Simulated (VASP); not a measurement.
TiS$_{2}$ (space group P6_3/mmc): computed properties

Level of theory: PBEsol GGA, VASP's PBE PAW potentials (set 64) (plane waves; VASP).

| Item | Result |
|---|---|
| space group | P6_3/mmc (194) |
| cell | a = 3.294 Å, b = 3.294 Å, c = 11.871 Å, α = 90.00°, β = 90.00°, γ = 120.00° |
| volume per atom | 18.59 Å³/atom |
| band gap (over mesh and band path) | none (metal, semimetal or under 0.01 eV) |
| density | 3.33 g/cm³ |

```
TiS2
1.0
    3.29390     0.00000     0.00000
   -1.64695     2.85260     0.00000
    0.00000     0.00000    11.87100
Ti S
2 4
Direct
  0.66667   0.33333   0.75000
  0.33333   0.66667   0.25000
  0.66667   0.33333   0.37614
  0.33333   0.66667   0.62386
  0.33333   0.66667   0.87614
  0.66667   0.33333   0.12386
```

Without a dispersion term in the relaxation, distances and binding between the weakly bound layers, chains or molecules are unreliable, and so is what depends on them.

The structure comes from a computed database's TiS2 entry (P6_3/mmc); it is a 2H-type polytype with Ti in trigonal prisms, not the usual 1T phase of TiS2 (P-3m1, octahedral Ti), and their relative energies aren't given here. It was relaxed first, which changed the volume by -11 %. Symmetry was kept, so distortions that lower it aren't found.
